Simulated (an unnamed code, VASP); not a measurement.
**TiC: VASP beside the unnamed code**

One calculation is typed for both programs; each brings its own data sets. How far apart do they land? The cell is generated by rule, not measured, and may not be a known phase. The cell is taken from a series of runs on this material, whose earlier steps may have relaxed, scaled, displaced or heated it; both programs get it as it stands.

Main program and level: unnamed code; plane waves, with VASP 6.6.1 beside it; PBEsol.

The structure was built from a prototype and need not be the compound's stable phase.

**1. Set-up**

The structure is hexagonal, space group P6_3/mmc (No. 194). The conventional cell has a = 2.888 Å, b = 2.888 Å, c = 4.620 Å, α = 90.00°, β = 90.00°, γ = 120.00°. Ti has 6 C at 2.03 Å nearest. C has 6 Ti at 2.03 Å nearest. Farther neighbours are not listed.

**2. The unnamed code: single point, PBEsol**

The unnamed code runs on its default PAW (the set named soft_2) files.

A single point takes one fixed geometry, so differences don't come from the geometry; what else differs is listed under the comparison.

File input.yaml:

```yaml
crystal:
  lattice:
    - [2.88761, 0.0, 0.0]
    - [-1.44381, 2.50075, 0.0]
    - [0.0, 0.0, 4.62018]
  atoms:
    - { symbol: Ti, position: [0.0, 0.0, 0.0] }
    - { symbol: Ti, position: [0.0, 0.0, 0.5] }
    - { symbol: C, position: [0.333333, 0.666667, 0.25] }
    - { symbol: C, position: [0.666667, 0.333333, 0.75] }
kpoints:
  mp_grid: { grid: [9, 9, 4] }
hamiltonian:
  xc: pbesol
scf:
  occupations: { method: gaussian, width: 0.1 }
output:
  forces: true
  stress: true
  eigenvalues: true
```

Launch:

```sh
> dft run input.yaml --threads 4 --pin off --max-ram 7168MiB --backend cpu --events-out ev --progress --plain --runs-dir out
```

Numbers of over 12 decimals in the logs are rounded to 6 here.

The log of the run:

```text
Warning: the atoms were moved onto the symmetric positions of the space group found under crystal.symmetry.tolerance 1.0e-5 (fractional; no operation is sought that the atoms, as they stand in a round, miss by more than twice it, and no atom is moved by as much as it), and the run uses the moved positions. Before a round's move an operation carried an atom to 2.89e-6 Å from where it should land, the largest such dist [...]
Engine: dft, aarch64-unknown-linux-gnu
Pseudopotentials: kind: paw
Pseudopotential: Ti, paw, valence charge 12, recommended cutoff 420 eV (normal), Ti.paw
Pseudopotential: C, paw, valence charge 4, recommended cutoff 420 eV (normal), C.paw
Functional definition: PBEsol
  exchange = pbesol_x
  correlation = pbesol_c
Crystal: 4 atoms, lattice volume = 33.363 Å³
Basis set: ecut = 420 eV, 639 PW (Γ), exchange–correlation on 40×40×64 points (8 copies of the dense FFT grid, shifted against one another)
Bands: 20, of which v1, the nominal top of the filled ones, is band 16 counted from 1 (15 counted from 0)
Symmetry: 24 space group operations
Space group: P63/mmc (ITA 194), of the structure as read, at distance tolerance 3.2e-5 Å
k-points: 36 of 324
Non-local potential: Ti, projectors of the file, l = 0: 3, l = 1: 2, l = 2: 3, l = 3: 1
Non-local potential: C, projectors of the file, l = 0: 2, l = 1: 2, l = 2: 1
PAW form: soft (Blöchl's): semilocal exchange-correlation on the pseudo side does not see the compensation charge
PAW frozen core: Ti, regenerated for the run's functional, and the local potential with it (the file was generated under x = pbe(κ = 0.804, μ = 0.219515), c = pbe(β = 0.066725))
PAW frozen core: C, regenerated for the run's functional, and the local potential with it (the file was generated under x = pbe(κ = 0.804, μ = 0.219515), c = pbe(β = 0.066725))
PAW one-centre angular grid: Ti, 590 points (default); XC on 64 Gauss nodes
PAW one-centre angular grid: C, 110 points (default); XC on 64 Gauss nodes
Initial density: superposition of atomic densities (neutral atoms: chi_scale 0, normalization atom), corrected by the library's trained network
Initial wavefunctions: pseudopotential atomic-orbital guess
Functional: x = pbesol(κ = 0.804, μ = 0.123457), c = pbesol(β = 0.046)
SCF iter   1: F=—  HF=-5440.286100 eV  |F-HF|=—  |Δ(HF+E_count)|=         —  Δρ=1.03e-2  dr2=2.33e-2  ethr=1.77e-3  ⟨swp⟩=5.0  Hψ=3082  notcnv=0
preconditioner: auto → none  [metal: Δε(μ)=0.021 eV  Ē_g=18.882 eV  σ=0.100 eV  W_gap=0.11  n_scr=8 (ndim 8)  ℏωp=34.0 eV  f_vac=0.000  D(μ)=1.93/eV (n_scr^D=22)  sad-step TF]
SCF iter   2: F=—  HF=-5440.280242 eV  |F-HF|=—  |Δ(HF+E_count)|=   5.86e-3  Δρ=5.67e-3  dr2=7.95e-3  ethr=7.29e-5  ⟨swp⟩=1.8  Hψ=1111  notcnv=0  defer=1
SCF iter   3: F=—  HF=-5440.278211 eV  |F-HF|=—  |Δ(HF+E_count)|=   2.03e-3  Δρ=7.14e-4  dr2=1.47e-4  ethr=2.48e-5  ⟨swp⟩=2.0  Hψ=1000  notcnv=0  defer=1
SCF iter   4: F=—  HF=-5440.278195 eV  |F-HF|=—  |Δ(HF+E_count)|=   1.61e-5  Δρ=1.36e-4  dr2=2.94e-6  ethr=4.59e-7  ⟨swp⟩=2.1  Hψ=1002  notcnv=0  defer=1
SCF iter   5: F=—  HF=-5440.278202 eV  |F-HF|=—  |Δ(HF+E_count)|=   6.78e-6  Δρ=1.90e-5  dr2=6.52e-8  ethr=9.18e-9  ⟨swp⟩=2.6  Hψ=1094  notcnv=0  defer=1
SCF iter   6: F=-5440.278202 eV  HF=-5440.278202 eV  |F-HF|=5.92e-10  |Δ(HF+E_count)|=   1.50e-8  Δρ=2.70e-6  dr2=1.65e-9  ethr=2.04e-10  ⟨swp⟩=2.1  Hψ=2407  notcnv=0
SCF 1 converged in 6 iterations: F = -5440.278202 eV  dr2 = 1.65e-9
  greatest PAW one-centre occupation: 0.999 electrons in one spin orbital (limit 2), on the Ti atom at site 1 (counted from 0), in its partial waves of l = 0
SCF converged after 6 iterations
Free energy (F): -5440.278202 eV
Harris-Foulkes:  -5440.278202 eV  (|F-HF|=5.92e-10)
Internal energy: -5440.267756 eV  (E = F + TS)
E sigma→0 (E₀):  -5440.272979 eV
Entropy (-TS):   -0.010446 eV (-2.612 meV/atom)
Fermi energy:    17.724000 eV
--- Per-component energies (eV) ---
  E_band       = -103.539968
  E_kinetic    = 757.365696
  E_local      = -1389.176420  (includes V_loc(G=0)·N_el)
  E_nonlocal   = 72.275042
  E_hartree    = 595.770896
  E_xc         = -301.056261
  E_vxc        = -377.944733  (∫ρ·V_xc dr)
  E_paw        = -2237.750372  (= ΣΔE_a)
  E_vpaw       = -357.600883  (= ΣTr[D̂ρ^β])
  E_aug_tail   = 0.000210  (compensation charges beyond the density's cutoff)
  E_ewald      = -2938.017516
  E_core_change = 0.320970  (= ΣΔE_core)
  E_smearing   = -0.010446  (= −TS)
  E_closure    = 0.000000  (closes the sum)
  Σ components = -5440.278202   (vs F -5440.278202, Δ=0.00e0)
--- Forces (eV/Å), atoms counted from 1 ---
  atom   1  Ti    -0.00000000     0.00000000     0.00000000
  atom   2  Ti     0.00000000     0.00000000     0.00000000
  atom   3  C      0.00000000     0.00000000     0.00000000
  atom   4  C     -0.00000000    -0.00000000     0.00000000
  max |Σ_I F_I| component: 2.96e-16 eV/Å
--- Stress (GPa, compression-positive) ---
       64.786371       0.000000       0.000000
       -0.000000      64.786371       0.000000
        0.000000       0.000000     145.487458
  P = ⅓ Tr σ = 91.6867 GPa (916.867 kbar)
--- Band table (eV; the first three rows and the last of 36) ---
  k-point 0: bands = [... 12 lower, 14.3720, 16.2652, 18.7615, 18.7615, 19.7056, 19.7056, 20.2130, 20.2130]
  k-point 1: bands = [... 12 lower, 14.7828, 16.4010, 17.7570, 17.7570, 19.1604, 19.1604, 20.3957, 21.2789]
  k-point 2: bands = [... 12 lower, 15.9594, 15.9594, 15.9594, 15.9594, 20.2284, 20.2284, 20.2284, 20.2284]
  k-point 35: bands = [... 12 lower, 15.3315, 15.3315, 16.3782, 16.3782, 19.9676, 19.9676, 21.2889, 21.2889]
```

It took 0.48 s on 4 threads of Arm Neoverse V2, shared host; peak memory 0.31 GiB.

Reading the cycles: dr2 is the Hartree energy of the density residual (eV), the measure of convergence; HF is the Harris–Foulkes estimate of the energy, which meets the free energy F at convergence.

The run ends at a pressure of 91.69 GPa.

**3. VASP: single point, PBEsol**

The same cell, functional, mesh and smearing now go to VASP, with its own data sets.

Lines of VASP's logs that name or quote its potential files are left out.

File INCAR:

```
SYSTEM = TiC
PREC = Accurate
ENCUT = 600
EDIFF = 1E-06
NELM = 120
ISMEAR = 0
SIGMA = 0.1
LREAL = .FALSE.
ALGO = Normal
GGA = PS
NBANDS = 22
LASPH = .TRUE.
LORBIT = 11
LWAVE = .FALSE.
LCHARG = .FALSE.
ISIF = 2
GGA_COMPAT = .FALSE.
```

File POSCAR:

```
TiC
1.0
    2.8876100000      0.0000000000      0.0000000000
   -1.4438100000      2.5007500000      0.0000000000
    0.0000000000      0.0000000000      4.6201800000
Ti C
2 2
Direct
    0.0000000000      0.0000000000      0.0000000000
    0.0000000000      0.0000000000      0.5000000000
    0.3333333333      0.6666666667      0.2500000000
    0.6666666667      0.3333333333      0.7500000000
```

File KPOINTS:

```
Automatic mesh
0
Gamma
9 9 4
0 0 0
```

Potentials, in the order of the species: Ti_sv and C (PBE family, release 64).

Launch:

```sh
> mpirun -np 1 vasp_std
```

The log of the run:

```text
[banner, memory and clock lines left out]
running    1 mpi-ranks, on    1 nodes
 distrk:  each k-point on    1 cores,    1 groups
 distr:  one band on    1 cores,    1 groups

 POSCAR found type information on POSCAR TiC
 POSCAR found :  2 types and       4 ions
|                                                                             |
|               ----> ADVICE to this user running VASP <----                  |
|                                                                             |
|     You enforced a specific xc type in the INCAR file but a different       |
|     [... a line on the potential file left out ...]
|     I HOPE YOU KNOW WHAT YOU ARE DOING!                                     |
|                                                                             |

 LDA part: xc-table for (Slater+PW92), standard interpolation
 POSCAR, INCAR and KPOINTS ok, starting setup
 FFT: planning ... GRIDC
 FFT: planning ... GRID_SOFT
 FFT: planning ... GRID
 WAVECAR not read
 entering main loop
       N       E                     dE             d eps       ncg     rms          rms(c)
DAV:   1     0.379582593877E+03    0.37958E+03   -0.17405E+04  1584   0.202E+03
DAV:   2     0.300571956963E+01   -0.37658E+03   -0.36082E+03  1620   0.538E+02
DAV:   3    -0.429491472718E+02   -0.45955E+02   -0.43828E+02  2860   0.160E+02
DAV:   4    -0.448351253292E+02   -0.18860E+01   -0.18815E+01  1848   0.317E+01
DAV:   5    -0.449147893498E+02   -0.79664E-01   -0.79655E-01  2418   0.583E+00    0.337E+01
DAV:   6    -0.357274802281E+02    0.91873E+01   -0.67431E+01  2010   0.802E+01    0.113E+01
DAV:   7    -0.349596482487E+02    0.76783E+00   -0.10717E+01  1994   0.305E+01    0.104E+01
DAV:   8    -0.350556330483E+02   -0.95985E-01   -0.79539E-01  2260   0.912E+00    0.182E+00
DAV:   9    -0.350457266611E+02    0.99064E-02   -0.12740E-01  2164   0.340E+00    0.708E-01
DAV:  10    -0.350492262121E+02   -0.34996E-02   -0.23552E-02  1710   0.164E+00    0.358E-01
DAV:  11    -0.350490956906E+02    0.13052E-03   -0.30704E-03  1998   0.612E-01    0.436E-02
DAV:  12    -0.350490920556E+02    0.36351E-05   -0.11358E-04  2484   0.801E-02    0.150E-02
DAV:  13    -0.350490922539E+02   -0.19833E-06   -0.72180E-06  1848   0.208E-02
   1 F= -.35049092E+02 E0= -.35043916E+02  d E =-.103516E-01
```

OUTCAR, selected parts (step 3):

```text
ion  position               nearest neighbor table
   1  0.000  0.000  0.000-   4 2.03   3 2.03   4 2.03   3 2.03   4 2.03   3 2.03   2 2.31   2 2.31

  LATTYP: Found a hexagonal cell.
 ALAT       =     2.8876100000
 C/A-ratio  =     1.6000013852

 Subroutine GETGRP returns: Found 24 space group operations
 (whereof 12 operations were pure point group operations)

The static configuration has the point symmetry D_3d.
 The point group associated with its full space group is D_6h.

 Found     36 irreducible k-points:

   k-points           NKPTS =     36   k-points in BZ     NKDIM =     36   number of bands    NBANDS=     22

   dimension x,y,z NGX =    24 NGY =   24 NGZ =   40
   dimension x,y,z NGXF=    48 NGYF=   48 NGZF=   80

   ENCUT  =  600.0 eV  44.10 Ry    6.64 a.u.   5.77  5.77  9.23*2*pi/ulx,y,z

   NELECT =      32.0000    total number of electrons

 k-points in reciprocal lattice and weights: Automatic mesh
   0.00000000  0.00000000  0.00000000       0.003
   0.11111111  0.00000000  0.00000000       0.019
   0.22222222  0.00000000  0.00000000       0.019
   0.33333333  0.00000000  0.00000000       0.019
   0.44444444  0.00000000  0.00000000       0.019
   0.11111111  0.11111111  0.00000000       0.019
   0.22222222  0.11111111  0.00000000       0.037
   0.33333333  0.11111111  0.00000000       0.037
   0.44444444  0.11111111  0.00000000       0.019
[...]
0.33333333  0.22222222  0.50000000       0.037
   0.33333333  0.33333333  0.50000000       0.006

 average (electrostatic) potential at core
       1 -67.7812       2 -67.7812       3 -41.9172       4 -41.9172

 E-fermi :  11.2390

 k-point     1 :       0.0000    0.0000    0.0000
  band No.  band energies     occupation
    ...
     10       3.2888      2.00000
     11       5.5334      2.00000
     12       7.8952      2.00000
     13       7.8952      2.00000
     14       9.7792      2.00000
     15      12.2731      0.00000
     16      12.2732      0.00000
     17      13.2114      0.00000
     18      13.2114      0.00000
     19      13.7346      0.00000
    ...

 k-point     2 :       0.1111    0.0000    0.0000
  band No.  band energies     occupation
    ...
     11       5.8875      2.00000
     12       8.0051      2.00000
     13       8.0549      2.00000
     14       9.7811      2.00000
     15      11.2555      0.81492
     16      11.5688      0.00000
     17      11.7034      0.00000
     18      13.4712      0.00000
     19      14.3411      0.00000
     20      14.6233      0.00000
    ...

 k-point     3 :       0.2222    0.0000    0.0000
  band No.  band energies     occupation
    ...
     13       8.1411      2.00000
     14       9.3049      2.00000
     15      10.2622      2.00000
     16      10.3930      2.00000
     17      11.0115      1.99871
     18      14.1820      0.00000
     19      15.0930      0.00000
     20      15.1656      0.00000
     21      15.6337      0.00000
     22      16.4038      0.00000

  Total       13.3997381     13.3998065     30.2487929     -0.0000268      0.0000000     -0.0000000
  in kB      643.4861194    643.4894047   1452.6163260     -0.0012866      0.0000000     -0.0000000
  external PRESSURE =     913.1972834 kB  Pullay stress =       0.0000000 kB

  energy-cutoff  :      600.00
  volume of cell :       33.36
      direct lattice vectors                 reciprocal lattice vectors
     2.887610000  0.000000000  0.000000000     0.346307154  0.199940710  0.000000000
    -1.443810000  2.500750000  0.000000000     0.000000000  0.399880036  0.000000000
     0.000000000  0.000000000  4.620180000     0.000000000  0.000000000  0.216441784

 POSITION                                       TOTAL-FORCE (eV/Angst)
 -----------------------------------------------------------------------------------
      0.00000      0.00000      0.00000         0.000000      0.000000      0.000000
      0.00000      0.00000      2.31009         0.000000      0.000000      0.000000
     -0.00000      1.66717      1.15505         0.000000      0.000000      0.000000
      1.44380      0.83358      3.46514        -0.000000     -0.000000     -0.000000
 -----------------------------------------------------------------------------------
    total drift:                               -0.000000      0.000000      0.000000

  FREE ENERGIE OF THE ION-ELECTRON SYSTEM (eV)
  ---------------------------------------------------
  free  energy   TOTEN  =       -35.0490922539 eV

  energy  without entropy=      -35.0387406938  energy(sigma->0) =      -35.04391647

 total charge
# of ion       s       p       d       tot
------------------------------------------
    1        2.300   6.396   2.314  11.010
    2        2.300   6.396   2.314  11.010
    3        0.928   1.623   0.000   2.551
    4        0.928   1.623   0.000   2.551
--------------------------------------------------
tot          6.455  16.039   4.627  27.121

[... 3 further parts left out ...]
```

The run ends at a pressure of 91.32 GPa.

**4. Side by side**

Known differences besides the potentials themselves: the cutoff is 420 eV in the unnamed code and 600 eV in VASP; the unnamed code makes its cores anew for this functional, VASP keeps those of its PBE data sets. Total energies have different zeros and are not compared.

Compared:

```tsv
quantity	unnamed code	VASP	difference
pressure (GPa)	91.69	91.32	+0.37
```

**5. What came out**

```yaml
difference_in_pressure_single_point_pbesol: 0.37 GPa
```

What this shows: The difference in pressure is 0.37 GPa (single point, PBEsol), within the 1 GPa picked in this series as the mark of a large difference. How closely two codes agree says nothing of how well the functional describes the real material.

[Lines on the potential files, build, host, timing and source positions are cut from VASP's logs without a mark.]

[Logs are printed without paths, hosts, clocks, repeated set-up lines and the standing remarks that a program may print on its own settings, such as how far it seeks lower states.]

[Hosts, paths, dates, database ids (printed as entryN), source tags and the programs' standing remarks are cut or masked in the printed files.]

[VASP runs that did not converge can be left out without a line of their own.]
